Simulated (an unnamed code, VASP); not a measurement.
**Cs (linear Cs chain): VASP beside the unnamed code**

Aim: how closely do two programs agree when they are given the same cell, functional and k mesh? The structure shown is the end of the unnamed-code relaxation below.

Main program and level: unnamed code; plane waves, with VASP 6.6.1 beside it; PBE.

### Step 1. The structure

The cell holds 1 atom: 1 Cs. Cell: a = 7.500 Å, b = 7.500 Å, c = 4.961 Å, α = 90.0°, β = 90.0°, γ = 90.0°. Vacuum lies along a and b. The structure's axis is c.

### Step 2. The unnamed code: relaxation, PBE

The unnamed code runs on its default PAW (the set named soft_2) files.

This run makes the geometry at which the two programs are then compared.

The input, input.yaml:

```yaml
crystal:
  lattice:
    - [7.5, 0.0, 0.0]
    - [0.0, 7.5, 0.0]
    - [0.0, 0.0, 4.5384]
  atoms:
    - { symbol: Cs, position: [0.5, 0.5, 0.0], spin: 0.5 }
magnetization:
  spin_polarized: true
kpoints:
  mp_grid: { grid: [1, 1, 18] }
scf:
  occupations: { method: fermi_dirac, width: 0.05 }
hamiltonian:
  xc: pbe
relax:
  cell: { fix: [a, b, alpha, beta, gamma] }
  max_steps: 60
```

Launch:

```console
$ dft run input.yaml --threads 4 --pin off --max-ram 8192MiB --backend cpu --events-out ev --progress --plain --runs-dir out
```

Numbers of over 12 decimals in the logs are rounded to 6 here.

What it wrote:

```text
Engine: dft, aarch64-unknown-linux-gnu
Pseudopotentials: kind: paw
Pseudopotential: Cs, paw, valence charge 9, recommended cutoff 420 eV (normal), Cs.paw
Functional definition: PBE
  parameter kappa = 0.804
  parameter beta = 0.066725
  exchange = pbe_x(kappa = kappa, mu = beta*pi^2/3)
  correlation = pbe_c(beta = beta)
Crystal: 1 atoms, lattice volume = 255.285 Å³
Basis set: ecut = 420 eV, 5023 PW (Γ), exchange–correlation on 108×108×64 points (8 copies of the dense FFT grid, shifted against one another)
Bands: 9, of which v1, the nominal top of the filled ones, is band 5 counted from 1 (4 counted from 0)
Symmetry: 16 space group operations
Space group: P4/mmm (ITA 123), of the structure as read, at distance tolerance 6.3e-5 Å
Magnetic group: BNS 123.339 (UNI 999), of the structure as read, at distance tolerance 6.3e-5 Å
k-points: 10 of 18
Non-local potential: Cs, projectors of the file, l = 0: 3, l = 1: 2, l = 2: 2, l = 3: 2
PAW form: soft (Blöchl's): semilocal exchange-correlation on the pseudo side does not see the compensation charge
PAW one-centre angular grid: Cs, 194 points (default); XC on 64 Gauss nodes
Initial density: superposition of atomic densities (neutral atoms: chi_scale 0, normalization atom)
Starting moments: Σ|m| = 0.5 μB on 1 of 1 site
Initial wavefunctions: pseudopotential atomic-orbital guess
Functional: x = pbe(κ = 0.804, μ = 0.219515), c = pbe(β = 0.066725)
iter 1 solved again at ethr=4.65e-4 eV; its pass at ethr=3.10e-3 eV (dr2=4.18e-2 eV) is discarded
SCF iter   1: F=—  HF=-5670.713417 eV  |F-HF|=—  |Δ(HF+E_count)|=         —  Δρ=4.66e-3 (↑4.66e-3 ↓3.13e-3)  dr2=4.12e-2  dr2_m=3.50e-2  M=0.020 μB ∫|m|=0.025 μB  β_m=0.30  ethr=4.65e-4  ⟨swp⟩=1.0  Hψ=1827  notcnv=0
preconditioner: auto → none  [insulator: Δε(μ)=0.186 eV  Ē_g=2.269 eV  σ=0.050 eV  W_gap=0.73  n_scr=10 (ndim 8)  ℏωp=2.3 eV  f_vac=0.246  D(μ)=0.71/eV (n_scr^D=0)  ε∞_Penn≈2.0]
SCF iter   2: F=—  HF=-5670.726497 eV  |F-HF|=—  |Δ(HF+E_count)|=   1.31e-2  Δρ=3.14e-3 (↑3.14e-3 ↓2.41e-3)  dr2=1.55e-2  dr2_m=1.77e-2  M=0.014 μB ∫|m|=0.017 μB  β_m=0.30  ethr=4.58e-4  ⟨swp⟩=2.6  Hψ=288  notcnv=0
SCF iter   3: F=—  HF=-5670.738698 eV  |F-HF|=—  |Δ(HF+E_count)|=   1.22e-2  Δρ=2.10e-3 (↑1.80e-3 ↓2.10e-3)  dr2=1.64e-3  dr2_m=8.79e-3  M=0.009 μB ∫|m|=0.012 μB  β_m=0.30  ethr=1.72e-4  ⟨swp⟩=3.2  Hψ=388  notcnv=0
SCF iter   4: F=—  HF=-5670.743893 eV  |F-HF|=—  |Δ(HF+E_count)|=   5.20e-3  Δρ=1.47e-3 (↑1.47e-3 ↓1.28e-3)  dr2=2.95e-4  dr2_m=4.41e-3  M=0.007 μB ∫|m|=0.009 μB  β_m=0.30  ethr=1.83e-5  ⟨swp⟩=2.0  Hψ=285  notcnv=0
SCF iter   5: F=—  HF=-5670.745882 eV  |F-HF|=—  |Δ(HF+E_count)|=   1.99e-3  Δρ=9.75e-4 (↑9.75e-4 ↓9.72e-4)  dr2=1.74e-5  dr2_m=2.21e-3  M=0.005 μB ∫|m|=0.007 μB  β_m=0.30  ethr=3.28e-6  ⟨swp⟩=2.0  Hψ=266  notcnv=0
SCF iter   6: F=—  HF=-5670.746920 eV  |F-HF|=—  |Δ(HF+E_count)|=   1.04e-3  Δρ=6.93e-4 (↑6.93e-4 ↓6.87e-4)  dr2=3.07e-6  dr2_m=1.11e-3  M=0.004 μB ∫|m|=0.005 μB  β_m=0.30  ethr=1.93e-7  ⟨swp⟩=2.1  Hψ=267  notcnv=0
Mixer restart at iter 6: flushing history
spin-set hold released at iteration 6 (site moments contracting): the magnetisation degrees of freedom join the quasi-Newton model from the next iteration; the mixer history was flushed
SCF iter   7: F=—  HF=-5670.747456 eV  |F-HF|=—  |Δ(HF+E_count)|=   5.36e-4  Δρ=4.90e-4 (↑4.90e-4 ↓4.88e-4)  dr2=1.45e-6  dr2_m=5.60e-4  M=0.003 μB ∫|m|=0.004 μB  β_m=0.65  ethr=3.42e-8  ⟨swp⟩=2.0  Hψ=274  notcnv=0
SCF iter   8: F=—  HF=-5670.748001 eV  |F-HF|=—  |Δ(HF+E_count)|=   5.45e-4  Δρ=5.77e-6 (↑5.77e-6 ↓5.66e-6)  dr2=1.34e-8  dr2_m=7.46e-8  M=0.000 μB ∫|m|=0.001 μB  β_m=0.71  ethr=1.62e-8  ⟨swp⟩=3.1  Hψ=341  notcnv=0
SCF iter   9: F=—  HF=-5670.747937 eV  |F-HF|=—  |Δ(HF+E_count)|=   6.36e-5  Δρ=2.75e-6 (↑2.18e-6 ↓2.75e-6)  dr2=1.41e-8  dr2_m=1.39e-8  M=0.000 μB ∫|m|=0.000 μB  β_m=0.86  ethr=1.49e-10  ⟨swp⟩=4.5  Hψ=535  notcnv=0
SCF iter  10: F=—  HF=-5670.747937 eV  |F-HF|=—  |Δ(HF+E_count)|=   2.36e-7  Δρ=1.10e-6 (↑1.10e-6 ↓9.10e-7)  dr2=1.10e-9  dr2_m=2.29e-9  M=0.000 μB ∫|m|=0.000 μB  β_m=0.89  ethr=1.49e-10  ⟨swp⟩=4.2  Hψ=502  notcnv=0
SCF iter  11: F=—  HF=-5670.747937 eV  |F-HF|=—  |Δ(HF+E_count)|=   6.50e-8  Δρ=4.04e-7 (↑4.04e-7 ↓3.58e-7)  dr2=1.09e-10  dr2_m=3.30e-10  M=-0.000 μB ∫|m|=0.000 μB  β_m=0.95  ethr=1.23e-11  ⟨swp⟩=3.5  Hψ=444  notcnv=0
SCF iter  12: F=—  HF=-5670.747937 eV  |F-HF|=—  |Δ(HF+E_count)|=   1.15e-8  Δρ=1.55e-7 (↑1.55e-7 ↓1.54e-7)  dr2=3.33e-11  dr2_m=5.17e-11  M=-0.000 μB ∫|m|=0.000 μB  β_m=0.97  ethr=1.21e-12  ⟨swp⟩=3.5  Hψ=410  notcnv=0
SCF iter  13: F=-5670.747937 eV  HF=-5670.747937 eV  |F-HF|=4.46e-11  |Δ(HF+E_count)|=   2.44e-9  Δρ=2.36e-8 (↑2.36e-8 ↓1.55e-8)  dr2=1.39e-12  dr2_m=7.06e-13  M=-0.000 μB ∫|m|=0.000 μB  ethr=1.00e-12  ⟨swp⟩=3.1  Hψ=381  notcnv=0
[...]
iter 6 did not close the SCF: its close was put off for a magnetic moment that had not settled (scf_convergence_deferred on its scf_iter line)
SCF iter   6: F=-5670.770917 eV  HF=-5670.770917 eV  |F-HF|=5.19e-10  |Δ(HF+E_count)|=   1.06e-8  Δρ=1.17e-7 (↑1.17e-7 ↓6.14e-8)  dr2=8.51e-11  dr2_m=1.60e-11  M=0.000 μB ∫|m|=0.000 μB  β_m=0.98  ethr=2.20e-11  ⟨swp⟩=1.9  Hψ=554  notcnv=0
SCF iter   7: F=-5670.770917 eV  HF=-5670.770917 eV  |F-HF|=4.55e-11  |Δ(HF+E_count)|=  8.87e-10  Δρ=2.86e-8 (↑2.86e-8 ↓2.16e-8)  dr2=3.27e-12  dr2_m=1.33e-12  M=0.000 μB ∫|m|=0.000 μB  ethr=1.00e-12  ⟨swp⟩=1.1  Hψ=547  notcnv=0
the starting moments were not kept: the SCF closed with an absolute magnetisation of 8.9e-6 μB, where they sum to 0.5 μB in size (1 site). That is at most 0.1 of that sum. Measured as dr2_m measures the in/out step, that magnetisation stands 1.4e-12 eV from none, at or under the dr2_threshold of 3.8e-8 eV: it is no larger than a step whose dr2_m would equal this threshold.
SCF 4 converged in 7 iterations: F = -5670.770917 eV  dr2 = 3.27e-12
relax step   4: F+E_penalty+E_count = -5670.77091672 eV  Δ(F+E_penalty+E_count) = -3.621e-3 eV  max|allowed force component| = 0.000e0 eV/Å  Δτ_max = 0.0000 Å  P = -0.310 GPa  Ω = 276.788 Å³  energy of the carried Pulay correction = -1.107e-5 eV  fix = [a, b, alpha, beta, gamma]  reactions: a -0.479, b -0.479 GPa  (7 SCF iters, dr2 threshold 3.82e-8 eV, accepted)
[...]
relax step   5: F+E_penalty+E_count = -5670.77113416 eV  Δ(F+E_penalty+E_count) = -2.174e-4 eV  max|allowed force component| = 0.000e0 eV/Å  Δτ_max = 0.0000 Å  P = -0.315 GPa  Ω = 279.059 Å³  energy of the carried Pulay correction = -1.218e-5 eV  fix = [a, b, alpha, beta, gamma]  reactions: a -0.474, b -0.474 GPa  (6 SCF iters, accepted)
[...]
relax step   6: F+E_penalty+E_count = -5670.77121279 eV  Δ(F+E_penalty+E_count) = -7.862e-5 eV  max|allowed force component| = 0.000e0 eV/Å  Δτ_max = 0.0000 Å  P = -0.314 GPa  Ω = 279.059 Å³  fix = [a, b, alpha, beta, gamma]  reactions: a -0.474, b -0.474 GPa  stress off target by 5.01e-3 GPa on what of the cell is left free  SCF on the basis re-selected at this cell (its energy is not comparable with the rows above)  (5 SCF iters)
basis re-selected at this cell: Δ(F+E_penalty+E_count) = -7.862e-5 eV, ΔP = +0.001 GPa vs the last step (what re-selecting the basis moved, of the pressure what is left beyond the Pulay correction that the steps carried, after the strain that the cell walked since its last selection, with what the two solves' SCF thresholds leave and, on support functions, any second-order correction that the steps lacked; it is no measure of the basis error at this ecutwfc). The dense FFT grid was sized anew with the basis: this SCF ran on 54×54×36 points, the steps before it on 54×54×32, so part of this shift can come from that change (see relax.cell in the input reference). [rest of the remark cut]
SCF converged after 5 iterations
Magnetization: 0.0000 μB (4.5000 up, 4.5000 down)
Absolute magnetization: 0.0000 μB (∫|ρ↑−ρ↓|, with the PAW one-centre terms)
Spin contamination: 0.0000 ħ² per cell (⟨S²⟩ above its minimum at these occupations)
Per-site moments (μB) at R_I (Å): [(-1.1278028298589792e-7, 2.046435)]
Free energy (F): -5670.771213 eV
Harris-Foulkes:  -5670.771213 eV  (|F-HF|=2.73e-12)
Internal energy: -5670.763119 eV  (E = F + TS)
E sigma→0 (E₀):  -5670.767166 eV
Entropy (-TS):   -0.008094 eV (-8.094 meV/atom)
Fermi energy:    -0.715975 eV
--- Per-component energies (eV) ---
  E_band       = -120.080069
  E_kinetic    = 139.498342
  E_local      = -581.498155  (includes V_loc(G=0)·N_el)
  E_nonlocal   = 30.195258
  E_hartree    = 218.015987
  E_xc         = -172.078754
  E_vxc        = -123.487547  (∫ρ·V_xc dr)
  E_paw        = -5066.749198  (= ΣΔE_a)
  E_vpaw       = -20.819970  (= ΣTr[D̂ρ^β])
  E_aug_tail   = -0.000001  (compensation charges beyond the density's cutoff)
  E_ewald      = -238.146599
  E_smearing   = -0.008094  (= −TS)
  E_closure    = 0.000000  (closes the sum)
  Σ components = -5670.771213   (vs F -5670.771213, Δ=0.00e0)
--- Forces (eV/Å), atoms counted from 1 ---
  atom   1  Cs     0.00000000     0.00000000     0.00000000
  max |Σ_I F_I| component: 1.26e-29 eV/Å
--- Stress (GPa, compression-positive) ---
       -0.473733       0.000000       0.000000
        0.000000      -0.473733       0.000000
        0.000000       0.000000       0.005011
  P = ⅓ Tr σ = -0.3142 GPa (-3.142 kbar)
--- Relaxed structure (5 steps of the walk, 5 accepted, 1 SCFs on fresh bases) ---
  F+E_penalty+E_count = -5670.77121279 eV   max|allowed force component| = 0.000e0 eV/Å   (the final SCF, on the basis selected at the relaxed cell)
  cell:  # Å, volume = 279.0593 Å³
    - [7.5, 0.0, 0.0]
    - [0.0, 7.5, 0.0]
    - [0.0, 0.0, 4.961053]
  atoms:
    - { symbol: Cs, position: [0.5, 0.5, 0.0] }
```

Run time: 5.5 s. Hardware: 4 threads of Arm Neoverse V2, shared host.

### Step 3. VASP: single point, PBE

The same cell, functional, mesh and smearing now go to VASP, with its own data sets.

Lines of VASP's logs that name or quote its potential files are left out.

The input, INCAR:

```
SYSTEM = Cs
PREC     = Accurate       ! precision mode
ENCUT    = 520            ! plane-wave cutoff, eV
EDIFF    = 1E-7           ! SCF threshold, eV
ISMEAR   = -1             ! smearing method
SIGMA    = 0.05           ! smearing width, eV
LREAL    = .False.        ! projectors in reciprocal space
LASPH    = .True.         ! aspherical terms in the spheres
NELM     = 150            ! most SCF steps
ALGO     = Normal         ! electronic algorithm
ISIF     = 2              ! what is computed and relaxed
LWAVE    = .False.        ! write WAVECAR
LCHARG   = .False.        ! write CHGCAR
ISPIN    = 2              ! spin polarisation
MAGMOM   = 0.5            ! initial moments
LORBIT   = 11             ! projections on sites
GGA      = PE             ! functional
NBANDS   = 14             ! bands
```

The input, POSCAR:

```
Cs
1.0
    7.5000000000      0.0000000000      0.0000000000
    0.0000000000      7.5000000000      0.0000000000
    0.0000000000      0.0000000000      4.9610534131
Cs
1
Direct
    0.5000000000      0.5000000000      0.0000000000
```

The input, KPOINTS:

```
Automatic mesh
0
Gamma
  1 1 18
  0 0 0
```

PAW data sets: Cs_sv (PBE family, release 64).

Launch:

```console
$ mpirun -np 1 vasp_std > vasp.out
```

What it wrote:

```text
[banner, memory and clock lines left out]
POSCAR found type information on POSCAR Cs
 POSCAR found :  1 types and       1 ions
 LDA part: xc-table for (Slater+PW92), standard interpolation
 POSCAR, INCAR and KPOINTS ok, starting setup
 FFT: planning ... GRIDC
 FFT: planning ... GRID_SOFT
 FFT: planning ... GRID
 WAVECAR not read
 entering main loop
N       E                     dE             d eps       ncg     rms          rms(c)
DAV:   1     0.701305409863E+02    0.70131E+02   -0.23705E+03   560   0.368E+02
DAV:   2     0.772335995579E+01   -0.62407E+02   -0.59894E+02   794   0.878E+01
DAV:   3    -0.641314713106E+00   -0.83647E+01   -0.83428E+01   734   0.377E+01
DAV:   4    -0.811984600334E+00   -0.17067E+00   -0.17065E+00   668   0.629E+00
DAV:   5    -0.813253004789E+00   -0.12684E-02   -0.12684E-02   806   0.557E-01    0.128E+00
DAV:   6    -0.829381940713E+00   -0.16129E-01   -0.62126E-02   578   0.862E-01    0.349E-01
DAV:   7    -0.843358154343E+00   -0.13976E-01   -0.13416E-02   586   0.436E-01    0.137E-01
DAV:   8    -0.857281036516E+00   -0.13923E-01   -0.26499E-02   572   0.302E-01    0.856E-02
DAV:   9    -0.857327471962E+00   -0.46435E-04   -0.68683E-03   620   0.210E-01    0.510E-02
DAV:  10    -0.857365106869E+00   -0.37635E-04   -0.37078E-03   578   0.155E-01    0.268E-02
DAV:  11    -0.857802673754E+00   -0.43757E-03   -0.20743E-03   566   0.964E-02    0.924E-03
DAV:  12    -0.857879779879E+00   -0.77106E-04   -0.28724E-04   620   0.375E-02    0.713E-03
DAV:  13    -0.857899312334E+00   -0.19532E-04   -0.65755E-05   646   0.178E-02    0.543E-03
DAV:  14    -0.857908432880E+00   -0.91205E-05   -0.91488E-05   584   0.171E-02    0.205E-03
DAV:  15    -0.857912849622E+00   -0.44167E-05   -0.13568E-05   602   0.807E-03    0.109E-03
DAV:  16    -0.857914721107E+00   -0.18715E-05   -0.62519E-06   674   0.375E-03    0.571E-04
DAV:  17    -0.857915120207E+00   -0.39910E-06   -0.24005E-06   668   0.207E-03    0.206E-04
DAV:  18    -0.857915178258E+00   -0.58050E-07   -0.26379E-07   686   0.954E-04
   1 F= -.85791518E+00 E0= -.85386826E+00  d E =-.809385E-02  mag=     0.0001
```

(Continued in part 2 of 2.)

[Lines on the potential files, build, host, timing and source positions are cut from VASP's logs without a mark.]

[Logs are printed without paths, hosts, clocks, repeated set-up lines and the standing remarks that a program may print on its own settings, such as how far it seeks lower states.]

[Hosts, paths, dates, database ids (printed as entryN), source tags and the programs' standing remarks are cut or masked in the printed files.]

[VASP runs that did not converge can be left out without a line of their own.]
